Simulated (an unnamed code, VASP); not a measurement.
## InP in two plane-wave programs

Aim: how closely do two programs agree when they are given the same cell, functional and k mesh? The cell is generated by rule, not measured, and may not be a known phase. The structure shown is the end of the unnamed-code relaxation below.

Program: the unnamed code. Level of theory: plane waves, with VASP 6.6.1 beside it; PBE. Results are calculated unless marked as measured.

## Step 1: The structure

The structure is tetragonal, space group I-4m2 (No. 119). Conventional cell: a = 4.066 Å, b = 4.066 Å, c = 6.171 Å, α = 90.00°, β = 90.00°, γ = 90.00°. Nearest to In lie 4 P at 2.55 Å. Nearest to P lie 4 In at 2.55 Å. Farther neighbours are not listed.

Coordinates:

```cif
data_structure
_symmetry_space_group_name_H-M 'I-4m2'
_symmetry_Int_Tables_number 119
_cell_length_a 4.0660
_cell_length_b 4.0660
_cell_length_c 6.1705
_cell_angle_alpha 90.000
_cell_angle_beta 90.000
_cell_angle_gamma 90.000
_cell_volume 102.01
loop_
_atom_site_label
_atom_site_type_symbol
_atom_site_symmetry_multiplicity
_atom_site_Wyckoff_symbol
_atom_site_fract_x
_atom_site_fract_y
_atom_site_fract_z
_atom_site_occupancy
In1 In 2 a 0.00000 0.00000 0.00000 1
P1 P 2 d 0.50000 0.00000 0.25000 1
```

## Step 2: unnamed code: relaxation, PBE

The unnamed code runs on its default PAW (the set named soft_2) files.

This run makes the geometry at which the two programs are then compared.

Contents of input.yaml:

```yaml
crystal:
  lattice:
    - [4.066, 0.0, 0.0]
    - [0.0, 4.066, 0.0]
    - [0.0, 0.0, 6.1068653588]
  atoms:
    - { symbol: In, position: [0.0, 0.0, 0.0] }
    - { symbol: P, position: [0.5, 0.0, 0.25] }
    - { symbol: In, position: [0.5, 0.5, 0.5] }
    - { symbol: P, position: [0.0, 0.5, 0.75] }
kpoints:
  mp_grid: { grid: [6, 6, 4] }
scf:
  occupations: { method: fixed }
  max_iter: 120
hamiltonian:
  xc: pbe
output: {}
relax:
  f_tol: 0.01
  max_steps: 40
  cell: { fix: [a, b, angles] }
```

Command:

```bash
$ dft run input.yaml --threads 4 --pin off --max-ram 10240MiB --backend cpu --events-out ev --progress --plain --runs-dir out
```

Numbers of over 12 decimals in the logs are rounded to 6 here.

The program printed:

```text
Engine: dft, aarch64-unknown-linux-gnu
Pseudopotentials: kind: paw
Pseudopotential: In, paw, valence charge 13, recommended cutoff 420 eV (normal), In.paw
Pseudopotential: P, paw, valence charge 5, recommended cutoff 420 eV (normal), P.paw
Functional definition: PBE
  parameter kappa = 0.804
  parameter beta = 0.066725
  exchange = pbe_x(kappa = kappa, mu = beta*pi^2/3)
  correlation = pbe_c(beta = beta)
Crystal: 4 atoms, lattice volume = 100.961 Å³
Basis set: ecut = 420 eV, 1973 PW (Γ), exchange–correlation on 60×60×90 points (8 copies of the dense FFT grid, shifted against one another)
Bands: 22, of which v1, the nominal top of the filled ones, is band 18 counted from 1 (17 counted from 0)
Symmetry: 16 space group operations
Space group: I-4m2 (ITA 119), of the structure as read, at distance tolerance 4.7e-5 Å
k-points: 30 of 144 (time reversal used)
Non-local potential: In, projectors of the file, l = 0: 2, l = 1: 2, l = 2: 2, l = 3: 2
Non-local potential: P, projectors of the file, l = 0: 2, l = 1: 2, l = 2: 2
PAW form: soft (Blöchl's): semilocal exchange-correlation on the pseudo side does not see the compensation charge
PAW one-centre angular grid: In, 590 points (default); XC on 64 Gauss nodes
PAW one-centre angular grid: P, 110 points (default); XC on 64 Gauss nodes
Initial density: superposition of atomic densities (neutral atoms: chi_scale 0, normalization atom), corrected by the library's trained network
Initial wavefunctions: pseudopotential atomic-orbital guess
Functional: x = pbe(κ = 0.804, μ = 0.219515), c = pbe(β = 0.066725)
SCF iter   1: F=—  HF=-12707.932385 eV  |F-HF|=—  |Δ(HF+E_count)|=         —  Δρ=1.75e-3  dr2=6.76e-3  ethr=1.77e-3  ⟨swp⟩=5.4  Hψ=2965  notcnv=0  defer=55
preconditioner: auto → Resta (q_TF=auto, 2.297 Å⁻¹)  ε∞=3.8  [insulator: Δε(μ)=0.563 eV  Ē_g=13.284 eV  n_scr=20 (ndim 8)  ℏωp=22.2 eV  f_vac=0.019  ε∞_Penn≈3.8]
SCF iter   2: F=—  HF=-12707.927214 eV  |F-HF|=—  |Δ(HF+E_count)|=   5.17e-3  Δρ=8.95e-4  dr2=1.16e-3  ethr=1.88e-5  ⟨swp⟩=2.8  Hψ=1514  notcnv=0  defer=60
SCF iter   3: F=—  HF=-12707.927127 eV  |F-HF|=—  |Δ(HF+E_count)|=   8.69e-5  Δρ=3.08e-4  dr2=1.94e-4  ethr=3.22e-6  ⟨swp⟩=3.0  Hψ=1264  notcnv=0  defer=60
SCF iter   4: F=—  HF=-12707.927207 eV  |F-HF|=—  |Δ(HF+E_count)|=   8.04e-5  Δρ=1.48e-4  dr2=3.02e-5  ethr=5.39e-7  ⟨swp⟩=2.0  Hψ=847  notcnv=0  defer=60
SCF iter   5: F=—  HF=-12707.927244 eV  |F-HF|=—  |Δ(HF+E_count)|=   3.67e-5  Δρ=2.50e-5  dr2=6.46e-7  ethr=8.39e-8  ⟨swp⟩=3.0  Hψ=1379  notcnv=0  defer=56
SCF iter   6: F=-12707.927245 eV  HF=-12707.927245 eV  |F-HF|=3.53e-8  |Δ(HF+E_count)|=   8.67e-7  Δρ=4.15e-6  dr2=1.61e-8  ethr=2.78e-10  ⟨swp⟩=5.6  Hψ=2628  notcnv=0
SCF 1 converged in 6 iterations: F = -12707.927245 eV  dr2 = 1.61e-8
  greatest PAW one-centre occupation: 0.981 electrons in one spin orbital (limit 2), on the In atom at site 2 (counted from 0), in its partial waves of l = 2
relax step   1: F+E_penalty+E_count = -12707.92724455 eV  Δ(F+E_penalty+E_count) = +0.000e0 eV  max|allowed force component| = 1.908e-16 eV/Å  Δτ_max = 0.0000 Å  P = +3.025 GPa  Ω = 100.961 Å³  fix = [a, b, alpha, beta, gamma]  reactions: a +3.965, b +3.965 GPa  (6 SCF iters, dr2 threshold 1.00e-7 eV, accepted)
[...]
relax step   2: F+E_penalty+E_count = -12707.93059271 eV  Δ(F+E_penalty+E_count) = -3.348e-3 eV  max|allowed force component| = 8.847e-17 eV/Å  Δτ_max = 0.0000 Å  P = +2.131 GPa  Ω = 102.179 Å³  energy of the carried Pulay correction = -2.938e-4 eV  fix = [a, b, alpha, beta, gamma]  reactions: a +3.287, b +3.287 GPa  (5 SCF iters, dr2 threshold 4.00e-7 eV, accepted)
[...]
relax step   3: F+E_penalty+E_count = -12707.93072654 eV  Δ(F+E_penalty+E_count) = -1.338e-4 eV  max|allowed force component| = 8.327e-17 eV/Å  Δτ_max = 0.0000 Å  P = +2.250 GPa  Ω = 102.013 Å³  energy of the carried Pulay correction = -2.541e-4 eV  fix = [a, b, alpha, beta, gamma]  reactions: a +3.376, b +3.376 GPa  (4 SCF iters, dr2 threshold 8.11e-8 eV, accepted)
[...]
relax step   4: F+E_penalty+E_count = -12707.93097354 eV  Δ(F+E_penalty+E_count) = -2.470e-4 eV  max|allowed force component| = 9.714e-17 eV/Å  Δτ_max = 0.0000 Å  P = +2.250 GPa  Ω = 102.013 Å³  fix = [a, b, alpha, beta, gamma]  reactions: a +3.376, b +3.376 GPa  stress off target by 3.62e-4 GPa on what of the cell is left free  SCF on the basis re-selected at this cell (its energy is not comparable with the rows above)  (5 SCF iters)
basis re-selected at this cell: Δ(F+E_penalty+E_count) = -2.470e-4 eV, ΔP = +0.000 GPa vs the last step (what re-selecting the basis moved, of the pressure what is left beyond the Pulay correction that the steps carried, after the strain that the cell walked since its last selection, with what the two solves' SCF thresholds leave and, on support functions, any second-order correction that the steps lacked; it is no m [...]
SCF converged after 5 iterations
Free energy (F): -12707.930974 eV
Harris-Foulkes:  -12707.930974 eV  (|F-HF|=4.55e-11)
Internal energy: -12707.930974 eV  (E = F + TS)
E sigma→0 (E₀):  -12707.930974 eV
Fermi energy:    6.951307 eV
--- Per-component energies (eV) ---
  E_band       = -108.985382
  E_kinetic    = 626.597388
  E_local      = -2810.030275  (includes V_loc(G=0)·N_el)
  E_nonlocal   = 802.879613
  E_hartree    = 1107.820709
  E_xc         = -552.950943
  E_vxc        = -319.407063  (∫ρ·V_xc dr)
  E_paw        = -9450.404736  (= ΣΔE_a)
  E_vpaw       = -624.666474  (= ΣTr[D̂ρ^β])
  E_aug_tail   = 0.000058  (compensation charges beyond the density's cutoff)
  E_ewald      = -2431.842787
  E_smearing   = -0.000000  (= −TS)
  E_closure    = 0.000000  (closes the sum)
  Σ components = -12707.930974   (vs F -12707.930974, Δ=0.00e0)
--- Forces (eV/Å), atoms counted from 1 ---
  atom   1  In    -0.00000000     0.00000000     0.00000000
  atom   2  P      0.00000000     0.00000000    -0.00000000
  atom   3  In    -0.00000000     0.00000000    -0.00000000
  atom   4  P      0.00000000     0.00000000    -0.00000000
  max |Σ_I F_I| component: 2.50e-16 eV/Å
--- Stress (GPa, compression-positive) ---
        3.375626       0.000000      -0.000000
        0.000000       3.375626      -0.000000
       -0.000000       0.000000      -0.000362
  P = ⅓ Tr σ = 2.2503 GPa (22.503 kbar)
--- Relaxed structure (3 steps of the walk, 3 accepted, 1 SCFs on fresh bases) ---
  F+E_penalty+E_count = -12707.93097354 eV   max|allowed force component| = 9.714e-17 eV/Å   (the final SCF, on the basis selected at the relaxed cell)
  cell:  # Å, volume = 102.0131 Å³
    - [4.066, 0, 0]
    - [0, 4.066, 0]
    - [0, 0, 6.170510]
  atoms:
    - { symbol: In, position: [0, 0, 0] }
    - { symbol: P, position: [0.500000, 0, 0.25] }
    - { symbol: In, position: [0.500000, 0.500000, 0.5] }
    - { symbol: P, position: [0, 0.500000, 0.75] }
```

The job ended after 5.8 s (4 threads of Arm Neoverse V1, shared host; peak memory 0.38 GiB).

Reading the cycles: dr2 is the Hartree energy of the density residual (eV), the measure of convergence; HF is the Harris–Foulkes estimate of the energy, which meets the free energy F at convergence.

## Step 3: VASP: single point, PBE

The same cell, functional and mesh now go to VASP, with its own data sets.

Lines of VASP's logs that name or quote its potential files are left out.

Contents of INCAR:

```
SYSTEM = InP
PREC = Accurate
ENCUT = 500
EDIFF = 1E-06
NELM = 120
ISMEAR = 0
SIGMA = 0.01
LREAL = .FALSE.
ALGO = Normal
GGA = PE
NBANDS = 24
LORBIT = 11
LWAVE = .FALSE.
LCHARG = .FALSE.
ISIF = 2
LASPH = .TRUE.
GGA_COMPAT = .FALSE.
EFERMI = MIDGAP
```

Contents of POSCAR:

```
InP
1.0
    4.0660000000      0.0000000000      0.0000000000
    0.0000000000      4.0660000000      0.0000000000
    0.0000000000      0.0000000000      6.1705099427
In P
2 2
Direct
    0.0000000000      0.0000000000      0.0000000000
    0.5000000000      0.5000000000      0.5000000000
    0.5000000000      0.0000000000      0.2500000000
    0.0000000000      0.5000000000      0.7500000000
```

Contents of KPOINTS:

```
Automatic mesh
0
Gamma
6 6 4
0 0 0
```

PAW data sets: In_d and P (PBE family, release 64).

Command:

```bash
$ mpirun -np 1 vasp_std
```

The program printed:

```text
[banner, memory and clock lines left out]
running    1 mpi-ranks, on    1 nodes
 distrk:  each k-point on    1 cores,    1 groups
 distr:  one band on    1 cores,    1 groups

 POSCAR found type information on POSCAR InP
 POSCAR found :  2 types and       4 ions
 LDA part: xc-table for (Slater+PW92), standard interpolation
 POSCAR, INCAR and KPOINTS ok, starting setup
 FFT: planning ... GRIDC
 FFT: planning ... GRID_SOFT
 FFT: planning ... GRID
 WAVECAR not read
 entering main loop
       N       E                     dE             d eps       ncg     rms          rms(c)
DAV:   1     0.293224741016E+03    0.29322E+03   -0.16484E+04  1440   0.166E+03
DAV:   2     0.104602685875E+02   -0.28276E+03   -0.27587E+03  1504   0.398E+02
DAV:   3    -0.164898409180E+02   -0.26950E+02   -0.26757E+02  1816   0.137E+02
DAV:   4    -0.175086924007E+02   -0.10189E+01   -0.10176E+01  1744   0.288E+01
DAV:   5    -0.175714749296E+02   -0.62783E-01   -0.62779E-01  2376   0.609E+00    0.790E+00
DAV:   6    -0.167743471401E+02    0.79713E+00   -0.16922E+00  1992   0.171E+01    0.464E+00
DAV:   7    -0.167323663982E+02    0.41981E-01   -0.65042E-01  2248   0.472E+00    0.173E+00
DAV:   8    -0.167301616078E+02    0.22048E-02   -0.76078E-02  2128   0.316E+00    0.572E-01
DAV:   9    -0.167303421977E+02   -0.18059E-03   -0.13178E-02  2048   0.173E+00    0.211E-01
DAV:  10    -0.167303737638E+02   -0.31566E-04   -0.14209E-03  2160   0.440E-01    0.132E-01
DAV:  11    -0.167305384014E+02   -0.16464E-03   -0.64679E-04  1896   0.185E-01    0.118E-01
DAV:  12    -0.167305380563E+02    0.34516E-06   -0.43136E-05  1696   0.461E-02    0.466E-02
DAV:  13    -0.167305393622E+02   -0.13059E-05   -0.40914E-06  1560   0.103E-02    0.281E-02
DAV:  14    -0.167305407517E+02   -0.13895E-05   -0.29259E-06  1384   0.112E-02    0.150E-02
DAV:  15    -0.167305409427E+02   -0.19101E-06   -0.69922E-07  1096   0.510E-03
   1 F= -.16730541E+02 E0= -.16730541E+02  d E =0.000000E+00
```

OUTCAR, selected parts (step 3):

```text
ion  position               nearest neighbor table
   1  0.000  0.000  0.000-   3 2.55   4 2.55   4 2.55   3 2.55
   2  0.500  0.500  0.500-   3 2.55   4 2.55   3 2.55   4 2.55
   3  0.500  0.000  0.250-   1 2.55   2 2.55   2 2.55   1 2.55
   4  0.000  0.500  0.750-   1 2.55   2 2.55   1 2.55   2 2.55

  LATTYP: Found a simple tetragonal cell.
 ALAT       =     4.0660000000
 C/A-ratio  =     1.5175872953

 Subroutine GETGRP returns: Found  8 space group operations
 (whereof  8 operations were pure point group operations)

The static configuration has the point symmetry D_2d.

 Found     30 irreducible k-points:

   k-points           NKPTS =     30   k-points in BZ     NKDIM =     30   number of bands    NBANDS=     24

   dimension x,y,z NGX =    30 NGY =   30 NGZ =   48
   dimension x,y,z NGXF=    60 NGYF=   60 NGZF=   96

   ENCUT  =  500.0 eV  36.75 Ry    6.06 a.u.   7.41  7.41 11.25*2*pi/ulx,y,z

   NELECT =      36.0000    total number of electrons

 k-points in reciprocal lattice and weights: Automatic mesh
   0.00000000  0.00000000  0.00000000       0.007
   0.16666667  0.00000000  0.00000000       0.028
   0.33333333  0.00000000  0.00000000       0.028
   0.50000000  0.00000000  0.00000000       0.014
   0.16666667  0.16666667  0.00000000       0.028
   0.33333333  0.16666667  0.00000000       0.056
   0.50000000  0.16666667  0.00000000       0.028
   0.33333333  0.33333333  0.00000000       0.028
   0.50000000  0.33333333  0.00000000       0.028
[...]
0.50000000  0.33333333  0.50000000       0.028
   0.50000000  0.50000000  0.50000000       0.007

 average (electrostatic) potential at core
       1 -95.7808       2 -95.7808       3 -82.8545       4 -82.8545

 E-fermi :   5.4118

 k-point     1 :       0.0000    0.0000    0.0000
  band No.  band energies     occupation
    ...
     14       3.0494      2.00000
     15       3.0494      2.00000
     16       4.7980      2.00000
     17       5.1671      2.00000
     18       5.1671      2.00000
     19       5.6564      0.00000
     20       7.1065      0.00000
     21       7.7366      0.00000
     22       9.1285      0.00000
     23       9.1285      0.00000
    ...

 k-point     2 :       0.1667    0.0000    0.0000
  band No.  band energies     occupation
    ...
     14       2.2721      2.00000
     15       3.2228      2.00000
     16       3.4695      2.00000
     17       4.3343      2.00000
     18       5.0968      2.00000
     19       6.8512      0.00000
     20       7.5385      0.00000
     21       8.8030      0.00000
     22       8.8790      0.00000
     23       9.3331      0.00000
    ...

 k-point     3 :       0.3333    0.0000    0.0000
  band No.  band energies     occupation
    ...
     14       1.6229      2.00000
     15       1.6441      2.00000
     16       3.1949      2.00000
     17       3.6929      2.00000
     18       4.8242      2.00000
     19       7.7317      0.00000
     20       8.0272      0.00000
     21       9.1605      0.00000
     22       9.8984      0.00000
     23      10.1898      0.00000
    ...

  Total        2.1148728      2.1148728     -0.0357996      0.0000000      0.0000000      0.0000000
  in kB       33.2153647     33.2153647     -0.5622545      0.0000000      0.0000000      0.0000000
  external PRESSURE =      21.9561583 kB  Pullay stress =       0.0000000 kB

  energy-cutoff  :      500.00
  volume of cell :      102.01
      direct lattice vectors                 reciprocal lattice vectors
     4.066000000  0.000000000  0.000000000     0.245941958  0.000000000  0.000000000
     0.000000000  4.066000000  0.000000000     0.000000000  0.245941958  0.000000000
     0.000000000  0.000000000  6.170509943     0.000000000  0.000000000  0.162061160

 POSITION                                       TOTAL-FORCE (eV/Angst)
 -----------------------------------------------------------------------------------
      0.00000      0.00000      0.00000         0.000000     -0.000000      0.000000
      2.03300      2.03300      3.08525        -0.000000      0.000000     -0.000000
      2.03300      0.00000      1.54263        -0.000000      0.000000      0.000000
      0.00000      2.03300      4.62788        -0.000000      0.000000      0.000000
 -----------------------------------------------------------------------------------
    total drift:                                0.000000      0.000000      0.000000

  FREE ENERGIE OF THE ION-ELECTRON SYSTEM (eV)
  ---------------------------------------------------
  free  energy   TOTEN  =       -16.7305409427 eV

  energy  without entropy=      -16.7305409427  energy(sigma->0) =      -16.73054094

 total charge
# of ion       s       p       d       tot
------------------------------------------
    1        0.826   0.749   9.898  11.474
    2        0.826   0.749   9.898  11.474
    3        1.031   1.489   0.000   2.520
    4        1.031   1.489   0.000   2.520
--------------------------------------------------
tot          3.715   4.477  19.797  27.988

[... 3 further parts left out ...]
```

The run ends at a pressure of 2.20 GPa.

## Step 4: Differences

Known differences besides the potentials themselves: fixed occupations in the unnamed code, narrow Gaussian smearing in VASP; the cutoff is 420 eV in the unnamed code and 500 eV in VASP; the unnamed code's pressure holds a Pulay correction, VASP's none. Total energies have different zeros and are not compared.

Both answers:

| quantity | unnamed code | VASP | difference |
| --- | --- | --- | --- |
| pressure (GPa) | 2.25 | 2.20 | +0.05 |
| gap on the k mesh (eV) | 0.492 | 0.489 | +0.003 |

A gap on the mesh is an upper bound, since the band edges may lie between its points.

## Step 5: Results

```json
{"difference in gap on the k mesh (single point, PBE)": "0.0028 eV"}
```

In words: The difference in gap on the k mesh is 0.0028 eV (single point, PBE), within the 0.08 eV picked in this series as the mark of a large difference. How closely two codes agree says nothing of how well the functional describes the real material.

[Lines on the potential files, build, host, timing and source positions are cut from VASP's logs without a mark.]

[Logs are printed without paths, hosts, clocks, repeated set-up lines and the standing remarks that a program may print on its own settings, such as how far it seeks lower states.]

[Hosts, paths, dates, database ids (printed as entryN), source tags and the programs' standing remarks are cut or masked in the printed files.]

[VASP runs that did not converge can be left out without a line of their own.]
